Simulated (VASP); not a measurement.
Computed with PBE GGA, VASP's PBE PAW potentials (set 64) (plane waves; VASP).

The input files of a VASP run:

POSCAR:
```
W54H
1
    9.5173488694    -0.0000000000    -0.0000000000
   -0.0000000000     9.5173488694     0.0000000000
   -0.0000000000     0.0000000000     9.5173488694
W H
54 1
Direct
  0.0003220000   0.0013170000  -0.0013230000
  0.3334020000   0.0024870000   0.0025080000
  0.6642970000  -0.0018530000  -0.0028390000
 -0.0003750000   0.3303580000  -0.0002730000
  0.0009440000  -0.0014020000   0.3344490000
  0.1672420000   0.1636540000   0.1670390000
  0.3318100000   0.3327960000  -0.0013700000
  0.3345560000  -0.0003770000   0.3311620000
  0.5002830000   0.1684410000   0.1654410000
  0.6649070000   0.3326240000   0.0027620000
  0.6696790000   0.0010910000   0.3358830000
  0.8355220000   0.1658940000   0.1640860000
  0.0009710000   0.6670330000  -0.0008760000
 -0.0017400000   0.3327420000   0.3331370000
  0.1652060000   0.4986820000   0.1663990000
  0.3356150000   0.6672130000  -0.0013700000
 -0.0014050000  -0.0002870000   0.6648020000
  0.1647770000   0.1667550000   0.4973880000
  0.3332290000   0.3324610000   0.3346480000
  0.5015620000   0.5012090000   0.1678640000
  0.6658670000   0.6677310000  -0.0010140000
  0.3337940000  -0.0011020000   0.6663190000
  0.4972250000   0.1650380000   0.5029850000
  0.6649620000   0.3345450000   0.3342860000
  0.8347510000   0.4998420000   0.1672780000
  0.6639260000  -0.0027050000   0.6647610000
  0.8311300000   0.1641360000   0.4976540000
  0.0003370000   0.6646910000   0.3361950000
  0.1678160000   0.8335930000   0.1679780000
 -0.0014940000   0.3360340000   0.6688130000
  0.1680990000   0.4998750000   0.5021650000
  0.3348820000   0.6676810000   0.3359530000
  0.5008460000   0.8324850000   0.1670010000
  0.1647450000   0.1647180000   0.8347620000
  0.3351370000   0.3363210000   0.6688880000
  0.5002760000   0.4974040000   0.4999300000
  0.6693750000   0.6684870000   0.3332390000
  0.8330500000   0.8315480000   0.1646240000
  0.4973010000   0.1691500000   0.8342210000
  0.6644090000   0.3327900000   0.6638130000
  0.8314940000   0.5014600000   0.5009560000
  0.8332000000   0.1652410000   0.8342970000
  0.0028890000   0.6662590000   0.6639460000
  0.1638670000   0.8306930000   0.5029100000
  0.1669250000   0.5021360000   0.8312450000
  0.3318170000   0.6678820000   0.6691700000
  0.4989920000   0.8305780000   0.5023050000
  0.4986760000   0.5015260000   0.8311690000
  0.6679010000   0.6688280000   0.6681040000
  0.8324420000   0.8347680000   0.4977180000
  0.8321550000   0.4994910000   0.8357210000
  0.1644750000   0.8357390000   0.8352260000
  0.5029850000   0.8324960000   0.8314660000
  0.8316910000   0.8354080000   0.8362780000
  0.3345920000   0.4165560000   0.4986520000
```

**KPOINTS**
```
Automatic mesh
0
Monkhorst-Pack
2 2 2
0 0 0
```

INCAR:
```
SYSTEM = W54H
PREC = Normal
ENCUT = 400
EDIFF = 1E-5
NELM = 100
ALGO = Fast
LREAL = Auto
LASPH = .TRUE.
ISMEAR = 1
SIGMA = 0.1
GGA = PE
LMAXMIX = 6
LWAVE = .FALSE.
LCHARG = .FALSE.
NELMIN = 4
ISYM = 0
IBRION = 2
ISIF = 2
NSW = 60
EDIFFG = -0.03
```

POTCAR, in this order: W H (PBE.64 set). Program: vasp_std.

The resulting files:

File OUTCAR:
```
 ion  position               nearest neighbor table
   1  0.000  0.001  0.999-  34 2.70  52 2.71  12 2.72  42 2.72  54 2.73   6 2.73  38 2.76  29 2.77
                             4 3.13   2 3.17  17 3.18  13 3.18   5 3.20   3 3.20
   2  0.333  0.002  0.003-   6 2.70   9 2.72  34 2.74  39 2.74  29 2.75  33 2.76  52 2.76  53 2.81
                             8 3.13   7 3.14   3 3.15   1 3.17  16 3.19  22 3.20
   3  0.664  0.998  0.997-  54 2.70  53 2.71  42 2.74  33 2.74  39 2.75   9 2.76  38 2.76  12 2.78
                            21 3.14   2 3.15  26 3.16  10 3.18   1 3.20  11 3.22
   4  1.000  0.330  1.000-  12 2.71  34 2.72  42 2.73  15 2.75  51 2.75   6 2.76  25 2.76  45 2.79
                             1 3.13  30 3.15   7 3.16  14 3.17  10 3.19  13 3.20
   5  0.001  0.999  0.334-  18 2.72  50 2.72  29 2.74  27 2.74   6 2.74  44 2.74  12 2.76  38 2.77
                            17 3.14  11 3.15   8 3.18  28 3.18  14 3.18   1 3.20
   6  0.167  0.164  0.167-   2 2.70   8 2.72   1 2.73   5 2.74   4 2.76   7 2.76  19 2.76  14 2.77
                            29 3.14  18 3.14  12 3.16  34 3.16   9 3.17  15 3.19
   7  0.332  0.333  0.999-  39 2.71  34 2.74   9 2.75  15 2.75  45 2.76   6 2.76  48 2.76  20 2.79
                            35 3.14   2 3.14   4 3.16  10 3.17  16 3.18  19 3.20
   8  0.335  1.000  0.331-   6 2.72  29 2.73  33 2.73  23 2.75   9 2.75  18 2.76  47 2.77  44 2.81
                             2 3.13  32 3.16  19 3.17   5 3.18  22 3.19  11 3.19
   9  0.500  0.168  0.165-  10 2.70   2 2.72  24 2.75   7 2.75   8 2.75  19 2.75   3 2.76  11 2.79
                            39 3.15  20 3.17   6 3.17  12 3.19  33 3.20  23 3.21
  10  0.665  0.333  0.003-   9 2.70  20 2.73  12 2.74  39 2.75  51 2.75  25 2.76  42 2.77  48 2.78
                            24 3.16   7 3.17   3 3.18   4 3.19  21 3.19  40 3.23
  11  0.670  0.001  0.336-  27 2.67  50 2.70  12 2.76  23 2.77  38 2.77  33 2.78   9 2.79  47 2.79
                            26 3.13   5 3.15  37 3.17  24 3.17   8 3.19   3 3.22
  12  0.836  0.166  0.164-   4 2.71   1 2.72  14 2.74  10 2.74  11 2.76   5 2.76   3 2.78  24 2.80
                            42 3.14   6 3.16  27 3.18  25 3.18  38 3.18   9 3.19
...
```

**OSZICAR**
```
...
RMM:   5    -0.705316032260E+03   -0.44173E-05   -0.78153E-05  1349   0.138E-02
   7 F= -.70531603E+03 E0= -.70531848E+03  d E =-.669035E-02
       N       E                     dE             d eps       ncg     rms          rms(c)
DAV:   1    -0.705316052850E+03   -0.25008E-04   -0.82670E-03  1776   0.171E-01    0.149E-02
RMM:   2    -0.705316061176E+03   -0.83255E-05   -0.12113E-04  1708   0.227E-02    0.140E-02
RMM:   3    -0.705316064287E+03   -0.31113E-05   -0.40485E-05  1089   0.943E-03    0.799E-03
RMM:   4    -0.705316064859E+03   -0.57146E-06   -0.12934E-05   876   0.596E-03
   8 F= -.70531606E+03 E0= -.70531851E+03  d E =-.672295E-02
       N       E                     dE             d eps       ncg     rms          rms(c)
DAV:   1    -0.705317861909E+03   -0.17976E-02   -0.46719E-01  1642   0.129E+00    0.117E-01
RMM:   2    -0.705318072044E+03   -0.21014E-03   -0.46526E-03  1653   0.156E-01    0.109E-01
RMM:   3    -0.705318219514E+03   -0.14747E-03   -0.22298E-03  2107   0.609E-02    0.696E-02
RMM:   4    -0.705318184183E+03    0.35332E-04   -0.33886E-04  1706   0.324E-02    0.197E-02
RMM:   5    -0.705318193710E+03   -0.95274E-05   -0.13822E-04  1743   0.172E-02    0.723E-03
RMM:   6    -0.705318195040E+03   -0.13301E-05   -0.17203E-05   888   0.728E-03
   9 F= -.70531820E+03 E0= -.70532086E+03  d E =-.213018E-02
       N       E                     dE             d eps       ncg     rms          rms(c)
DAV:   1    -0.705318853817E+03   -0.66011E-03   -0.29461E-01  1642   0.103E+00    0.928E-02
RMM:   2    -0.705318997820E+03   -0.14400E-03   -0.30174E-03  1655   0.124E-01    0.869E-02
RMM:   3    -0.705319098103E+03   -0.10028E-03   -0.14667E-03  2106   0.489E-02    0.553E-02
RMM:   4    -0.705319078284E+03    0.19818E-04   -0.22273E-04  1728   0.259E-02    0.157E-02
RMM:   5    -0.705319082976E+03   -0.46918E-05   -0.75119E-05  1386   0.137E-02
  10 F= -.70531908E+03 E0= -.70532207E+03  d E =-.301812E-02
       N       E                     dE             d eps       ncg     rms          rms(c)
DAV:   1    -0.705317844014E+03    0.12343E-02   -0.11774E+00  1576   0.205E+00    0.184E-01
RMM:   2    -0.705318406309E+03   -0.56229E-03   -0.11814E-02  1653   0.247E-01    0.172E-01
RMM:   3    -0.705318792988E+03   -0.38668E-03   -0.57210E-03  2104   0.969E-02    0.110E-01
RMM:   4    -0.705318708858E+03    0.84129E-04   -0.85830E-04  1707   0.515E-02    0.307E-02
RMM:   5    -0.705318736861E+03   -0.28003E-04   -0.38335E-04  2170   0.273E-02    0.122E-02
RMM:   6    -0.705318740415E+03   -0.35538E-05   -0.46188E-05  1193   0.985E-03
  11 F= -.70531874E+03 E0= -.70532269E+03  d E =-.267556E-02
       N       E                     dE             d eps       ncg     rms          rms(c)
DAV:   1    -0.705318945525E+03   -0.20866E-03   -0.55548E-01  1604   0.141E+00    0.127E-01
RMM:   2    -0.705319168746E+03   -0.22322E-03   -0.52429E-03  1644   0.168E-01    0.118E-01
RMM:   3    -0.705319321334E+03   -0.15259E-03   -0.24484E-03  2089   0.648E-02    0.748E-02
RMM:   4    -0.705319274223E+03    0.47111E-04   -0.37868E-04  1688   0.350E-02    0.202E-02
RMM:   5    -0.705319287128E+03   -0.12906E-04   -0.16885E-04  1831   0.183E-02    0.784E-03
RMM:   6    -0.705319288484E+03   -0.13556E-05   -0.18306E-05   904   0.741E-03
  12 F= -.70531929E+03 E0= -.70532253E+03  d E =-.322363E-02
       N       E                     dE             d eps       ncg     rms          rms(c)
DAV:   1    -0.705320630684E+03   -0.13436E-02   -0.61643E-01  1604   0.148E+00    0.154E-01
RMM:   2    -0.705321003585E+03   -0.37290E-03   -0.73317E-03  1677   0.182E-01    0.108E-01
RMM:   3    -0.705321204104E+03   -0.20052E-03   -0.32098E-03  2093   0.715E-02    0.551E-02
RMM:   4    -0.705321211010E+03   -0.69055E-05   -0.52034E-04  1949   0.322E-02    0.153E-02
RMM:   5    -0.705321217944E+03   -0.69345E-05   -0.11921E-04  1609   0.153E-02    0.672E-03
RMM:   6    -0.705321220083E+03   -0.21391E-05   -0.24401E-05   990   0.717E-03
  13 F= -.70532122E+03 E0= -.70532588E+03  d E =-.193160E-02
       N       E                     dE             d eps       ncg     rms          rms(c)
DAV:   1    -0.705319347504E+03    0.18704E-02   -0.22187E+00  1560   0.280E+00    0.273E-01
RMM:   2    -0.705320995606E+03   -0.16481E-02   -0.27115E-02  1691   0.346E-01    0.198E-01
RMM:   3    -0.705321805032E+03   -0.80943E-03   -0.12076E-02  2108   0.136E-01    0.106E-01
RMM:   4    -0.705321818509E+03   -0.13477E-04   -0.17864E-03  1904   0.616E-02    0.282E-02
RMM:   5    -0.705321852538E+03   -0.34030E-04   -0.48427E-04  2144   0.291E-02    0.130E-02
RMM:   6    -0.705321860324E+03   -0.77859E-05   -0.92260E-05  1295   0.118E-02
  14 F= -.70532186E+03 E0= -.70532951E+03  d E =-.257184E-02
       N       E                     dE             d eps       ncg     rms          rms(c)
DAV:   1    -0.705321595635E+03    0.25690E-03   -0.61749E-01  1560   0.148E+00    0.141E-01
RMM:   2    -0.705322032748E+03   -0.43711E-03   -0.72086E-03  1683   0.180E-01    0.103E-01
RMM:   3    -0.705322233969E+03   -0.20122E-03   -0.31302E-03  2104   0.700E-02    0.548E-02
RMM:   4    -0.705322235557E+03   -0.15877E-05   -0.49039E-04  1883   0.320E-02    0.152E-02
RMM:   5    -0.705322242698E+03   -0.71412E-05   -0.11563E-04  1597   0.154E-02    0.611E-03
RMM:   6    -0.705322244790E+03   -0.20916E-05   -0.24220E-05   979   0.720E-03
  15 F= -.70532224E+03 E0= -.70532839E+03  d E =-.295631E-02
       N       E                     dE             d eps       ncg     rms          rms(c)
DAV:   1    -0.705322149869E+03    0.92829E-04   -0.16304E-01  1712   0.761E-01    0.730E-02
RMM:   2    -0.705322259549E+03   -0.10968E-03   -0.18673E-03  1679   0.921E-02    0.533E-02
RMM:   3    -0.705322310325E+03   -0.50777E-04   -0.80447E-04  2098   0.357E-02    0.282E-02
RMM:   4    -0.705322309946E+03    0.37961E-06   -0.12004E-04  1630   0.162E-02    0.761E-03
RMM:   5    -0.705322311138E+03   -0.11926E-05   -0.21449E-05   959   0.786E-03
  16 F= -.70532231E+03 E0= -.70532928E+03  d E =-.302265E-02
       N       E                     dE             d eps       ncg     rms          rms(c)
DAV:   1    -0.705322322181E+03   -0.12235E-04   -0.27007E-02  1648   0.310E-01    0.294E-02
RMM:   2    -0.705322337857E+03   -0.15676E-04   -0.28433E-04  1669   0.368E-02    0.217E-02
RMM:   3    -0.705322343487E+03   -0.56297E-05   -0.10789E-04  1478   0.140E-02    0.111E-02
RMM:   4    -0.705322343024E+03    0.46279E-06   -0.16814E-05   909   0.711E-03
  17 F= -.70532234E+03 E0= -.70532899E+03  d E =-.305454E-02
       N       E                     dE             d eps       ncg     rms          rms(c)
DAV:   1    -0.705322619273E+03   -0.27579E-03   -0.54615E-01  1566   0.139E+00    0.135E-01
RMM:   2    -0.705323074971E+03   -0.45570E-03   -0.71134E-03  1690   0.176E-01    0.116E-01
RMM:   3    -0.705323307094E+03   -0.23212E-03   -0.30499E-03  2109   0.679E-02    0.714E-02
RMM:   4    -0.705323299257E+03    0.78371E-05   -0.47454E-04  1817   0.334E-02    0.218E-02
RMM:   5    -0.705323307192E+03   -0.79351E-05   -0.12962E-04  1650   0.165E-02    0.549E-03
RMM:   6    -0.705323309329E+03   -0.21365E-05   -0.24431E-05   971   0.755E-03
  18 F= -.70532331E+03 E0= -.70533101E+03  d E =-.966305E-03
       N       E                     dE             d eps       ncg     rms          rms(c)
DAV:   1    -0.705323311032E+03   -0.38402E-05   -0.41067E-03  1776   0.121E-01    0.115E-02
RMM:   2    -0.705323313035E+03   -0.20023E-05   -0.40159E-05  1051   0.143E-02    0.108E-02
RMM:   3    -0.705323313225E+03   -0.18997E-06   -0.78228E-06   882   0.568E-03    0.568E-03
RMM:   4    -0.705323313044E+03    0.18043E-06   -0.45031E-06   820   0.381E-03
  19 F= -.70532331E+03 E0= -.70533094E+03  d E =-.970020E-03
```

**OUTCAR**
```
------------------------ aborting loop because EDIFF is reached ----------------------------------------
  FORCE on cell =-STRESS in cart. coord.  units (eV):
  Direction    XX          YY          ZZ          XY          YZ          ZX
  --------------------------------------------------------------------------------------
  Total        4.9808824      5.7623579      4.9592674     -0.0373736      0.0024483      0.0027980
  in kB        9.2569710     10.7093435      9.2167995     -0.0694588      0.0045502      0.0052001
  external PRESSURE =       9.7277046 kB  Pullay stress =       0.0000000 kB
  volume of cell :      862.08
      direct lattice vectors                 reciprocal lattice vectors
     9.517348869  0.000000000  0.000000000     0.105071277  0.000000000  0.000000000
     0.000000000  9.517348869  0.000000000     0.000000000  0.105071277  0.000000000
     0.000000000  0.000000000  9.517348869     0.000000000  0.000000000  0.105071277
 POSITION                                       TOTAL-FORCE (eV/Angst)
 -----------------------------------------------------------------------------------
      9.51379      9.50684      0.00017        -0.001515      0.004521      0.009504
      3.17139      9.50408      9.51718         0.002958      0.019738      0.006824
      6.34753      9.50576      0.00066        -0.003374      0.007241      0.004621
      9.51624      3.16717      9.51734        -0.003343     -0.003133      0.009356
      9.51447      9.51411      3.17314         0.004920     -0.011742     -0.004489
      1.57675      1.58106      1.58145        -0.002108     -0.010045     -0.011236
      3.17245      3.15945      9.51623        -0.004358      0.013104      0.013044
      3.17070      9.50403      3.17089         0.005936     -0.001793      0.021277
      4.76245      1.57894      1.58092         0.004459      0.001056     -0.004342
      6.34535      3.16633      0.00046        -0.008911     -0.004882      0.005222
      6.34440      9.51264      3.17347        -0.001106     -0.004009     -0.003867
      7.92770      1.59465      1.59106         0.003681     -0.006888     -0.011997
      9.51473      6.33550      9.51694         0.005927      0.004451      0.008337
      9.51425      3.16756      3.16853        -0.005682     -0.007361      0.008627
      1.57797      4.76491      1.58539         0.002399     -0.010405     -0.000819
      3.16895      6.33325      9.51617         0.012087      0.013112      0.012742
      0.00111      9.51232      6.34555        -0.020887     -0.002853      0.004770
      1.57483      1.58189      4.76142        -0.008563     -0.001959     -0.005956
      3.17389      3.12862      3.10972        -0.009970     -0.004140      0.003837
      4.75819      4.76338      1.58608         0.007161     -0.002035     -0.006629
      6.34150      6.33489      9.51723         0.007529      0.004916      0.006221
      3.17340      9.50309      6.34534        -0.011902      0.007614      0.002826
      4.76763      1.58030      4.76206        -0.000688      0.003116     -0.011325
      6.34823      3.16564      3.16885        -0.011658      0.005296      0.006580
      7.92644      4.76402      1.58858         0.005282     -0.009105     -0.006842
      6.34743      9.51207      6.34667        -0.018466     -0.006399     -0.002473
      7.92990      1.59547      4.76347        -0.006986     -0.003169     -0.017130
      9.50702      6.35134      3.16611         0.003702     -0.009389      0.006629
      1.57943      7.93555      1.58767         0.010823     -0.001046     -0.004299
      9.51622      3.16616      6.34932        -0.010051     -0.000407      0.001271
      1.51932      4.80296      4.76129         0.011302     -0.004642     -0.003483
      3.17001      6.34942      3.16094         0.001917     -0.005350      0.011332
      4.75225      7.93395      1.58840         0.017984      0.007802     -0.007968
      1.57910      1.57924      7.94154        -0.010255      0.007173     -0.003000
      3.17535      3.12826      6.40567        -0.015144      0.008525      0.001473
      4.81565      4.79988      4.76146         0.006630      0.003304      0.002438
      6.35001      6.35079      3.16603         0.005788     -0.005321      0.001658
      7.92510      7.94069      1.58815         0.016110     -0.005993     -0.021129
      4.76394      1.57891      7.94180        -0.004572      0.000837     -0.005346
      6.34963      3.16538      6.34936        -0.013498      0.001752      0.006378
      7.92591      4.76925      4.76157         0.019356     -0.003835     -0.004997
      7.93033      1.59384      7.93510        -0.012305     -0.007022     -0.007578
      9.50856      6.34947      6.35113        -0.000879      0.004564      0.005763
      1.58214      7.94444      4.76060         0.011338     -0.006649      0.001078
      1.57947      4.76318      7.93620         0.001501     -0.001340     -0.000649
      3.17182      6.34830      6.35441        -0.006063      0.001347      0.012757
      4.75535      7.94343      4.76149         0.008300     -0.002894     -0.005529
      4.76056      4.76217      7.93667        -0.005746      0.005843     -0.002947
      6.35223      6.34936      6.35113        -0.008305      0.000432      0.014449
      7.92767      7.94178      4.76287         0.007001     -0.006139     -0.010379
      7.92823      4.76233      7.93406         0.000289      0.004132      0.001766
      1.58147      7.93367      7.93440         0.005673      0.008113      0.000061
      4.75473      7.93265      7.93492         0.005202      0.014927     -0.003853
      7.92728      7.93925      7.93862         0.007413     -0.002807     -0.016431
      3.16696      3.96551      4.75840         0.003666     -0.000164     -0.006152
 -----------------------------------------------------------------------------------
    total drift:                               -0.170728     -0.077093      0.146393
  FREE ENERGIE OF THE ION-ELECTRON SYSTEM (eV)
  ---------------------------------------------------
  free  energy   TOTEN  =      -705.3233130442 eV

  energy  without entropy=     -705.3461894010  energy(sigma->0) =     -705.33093850

 reached required accuracy - stopping structural energy minimisation
```
(Selected blocks of OUTCAR.)

**CONTCAR**
```
W54H
   1.00000000000000
     9.5173488693999992    0.0000000000000000    0.0000000000000000
     0.0000000000000000    9.5173488693999992    0.0000000000000000
     0.0000000000000000    0.0000000000000000    9.5173488693999992
  W               H
    54     1
Direct
     0.9996257295014016    0.9988958443989506    0.0000175154974989
     0.3332222920613140    0.9986056965269614    0.9999825002392143
     0.6669433042367601    0.9987820791526573    0.0000696358141020
     0.9998835032599548    0.3327784088236213    0.9999993146494975
     0.9996972802727451    0.9996599353843456    0.3334053631945734
     0.1656709144126804    0.1661243381469444    0.1661646961080482
     0.3333331657521991    0.3319676243719287    0.9998827195526800
     0.3331494383560774    0.9986010179072565    0.3331696898988097
     0.5003965625963041    0.1659016388658394    0.1661090559226852
     0.6667140604253728    0.3326900884947461    0.0000479351605552
     0.6666140197756888    0.9995057472955926    0.3334405415947306
     0.8329733062588343    0.1675518668857496    0.1671750328404286
     0.9997247001930336    0.6656787850220542    0.9999571303486519
     0.9996748808116531    0.3328192239330056    0.3329218981426934
     0.1657991127366802    0.5006551093837013    0.1665788070318065
     0.3329659562535925    0.6654427298062981    0.9998766550621512
     0.0001170886304603    0.9994716770155447    0.6667348543827244
     0.1654693189083051    0.1662109325387155    0.5002888071417629
     0.3334850300504628    0.3287282454934260    0.3267423403995761
     0.4999494449283041    0.5004945891336267    0.1666516132216789
     0.6663092629595232    0.6656152570742609    0.9999880058409342
     0.3334327410455777    0.9985013641987551    0.6667127038742269
     0.5009410664079674    0.1660445836127384    0.5003552184076088
     0.6670167531250036    0.3326180655190976    0.3329554160117372
     0.8328410094559642    0.5005621672500770    0.1669139989768513
     0.6669323678724375    0.9994448203340264    0.6668527412138447
     0.8332046785911936    0.1676384476841233    0.5005041671053491
     0.9989147044875661    0.6673436378678195    0.3326672700582404
     0.1659530069778697    0.8337987421075992    0.1668190384161534
     0.9998808885180409    0.3326721927194443    0.6671309322787626
     0.1596364759506353    0.5046534565302166    0.5002750945537642
     0.3330774984041635    0.6671419212925498    0.3321243553157660
     0.4993251346884747    0.8336298258466457    0.1668954393112582
     0.1659180059570828    0.1659331746652976    0.8344282714438686
     0.3336381936360014    0.3286904941077989    0.6730520577387272
     0.5059869234925904    0.5043300055979675    0.5002925646291453
     0.6672040988507185    0.6672858630747586    0.3326586774303268
     0.8326998977953440    0.8343386918304611    0.1668692056592369
     0.5005528665323044    0.1658985077199389    0.8344546810239754
     0.6671640848601915    0.3325904346360308    0.6671353884425633
     0.8327853795417042    0.5011111714539037    0.5003039524208042
     0.8332502219468331    0.1674666743324651    0.8337512513337383
     0.9990760942183705    0.6671473285939645    0.6673213029923788
     0.1662377694119258    0.8347325353291000    0.5002018708917908
     0.1659572520728293    0.5004738553495478    0.8338665078306271
     0.3332676625182009    0.6670240682121111    0.6676658787817565
     0.4996510069357229    0.8346262345692771    0.5002961478757227
     0.5001985224789800    0.5003673823319836    0.8339161210715460
     0.6674373385184345    0.6671349157758536    0.6673212146138835
     0.8329705725365421    0.8344529365940795    0.5004411744820411
     0.8330295281954648    0.5003838496673810    0.8336421643135818
     0.1661674838865964    0.8336006006177527    0.8336780412270487
     0.4995856153712369    0.8334932057046632    0.8337318520019583
     0.8329294189540390    0.8341875398700668    0.8341207720838645
     0.3327563643826676    0.4166614693472977    0.4999714141430597
```

The cell is a supercell with a defect, built from W (bcc): H between interstitial sites. The run is not spin-polarised, so no state with unpaired spins was tried.
